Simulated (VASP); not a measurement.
A (110) film of CdTe (zinc blende) is held to a substrate: the a axis is strained and b keeps its length, while the normal axis and the ions relax (no surfaces; a periodic cell). The unstrained cell:

```yaml
crystal:
  lattice:
    - [6.39871, 0.00000, 0.00000]
    - [0.00000, 4.53348, 0.00000]
    - [0.00000, 0.00000, 4.53348]
  atoms:
    - { symbol: Cd, position: [0.00000, 0.00000, 0.00000] }
    - { symbol: Cd, position: [0.50000, 0.50000, 0.50000] }
    - { symbol: Te, position: [0.25000, 0.00000, 0.50000] }
    - { symbol: Te, position: [0.75000, 0.50000, 0.00000] }
```

Computed with LDA (Ceperley-Alder, Perdew-Zunger), VASP's LDA PAW potentials (set 64) (plane waves; VASP). The films relaxed at 500 eV, and energies and bands are at 400 eV on a 4×5×5 Γ-centred mesh. Both strains count from the bulk cell relaxed at 400 eV, which is slightly too small and not quite cubic. This numerical offset shifts all normal strains upwards, by about as much as 1 % of strain along a changes them, and moves the lowest energy to the side of positive strain; neither is a property of CdTe. Gaps come from mesh and path in this cell's own zone, into which the crystal's zone is folded, and 0.00 means none. mBJ runs use the same cells.

Unless said otherwise, spin-orbit coupling is left out, though it shifts the bands of the heavy elements here.

```tsv
strain along a (%)	strain along the normal (%)	E over the lowest row (meV/atom)	gap, LDA (eV)	gap, mBJ (eV)
-2	[?]	[?]	[?]	[?]
-1	+1.10	0.3	0.61	1.89
+1	-0.10	0.0	0.61	1.89
+2	[?]	[?]	[?]	[?]
```

Question: What belongs in the gaps?

Answer: 
- -2, strain along the normal (%): +1.62
- -2, E over the lowest row (meV/atom): 1.5
- -2, gap, LDA (eV): 0.60
- -2, gap, mBJ (eV): 1.87
- +2, strain along the normal (%): -0.57
- +2, E over the lowest row (meV/atom): 0.9
- +2, gap, LDA (eV): 0.57
- +2, gap, mBJ (eV): 1.85

Runs of the series that failed, ran out of time, didn't relax or are held back are left out.

The compound is CdTe in the zinc blende structure.
